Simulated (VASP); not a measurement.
Level of theory: PBE GGA, VASP's PBE PAW potentials (set 64) (plane waves; VASP).

Gaps are without spin-orbit coupling.

Order these relaxed crystals by band gap, smallest first: Bi2Te3, R-3m (166); PbTe, Fm-3m (225); BaS, Fm-3m (225); WSe2, P6_3/mmc (194).

Bi2Te3, R-3m (166) (0.49 eV), PbTe, Fm-3m (225) (0.83 eV), WSe2, P6_3/mmc (194) (1.43 eV), BaS, Fm-3m (225) (2.16 eV)
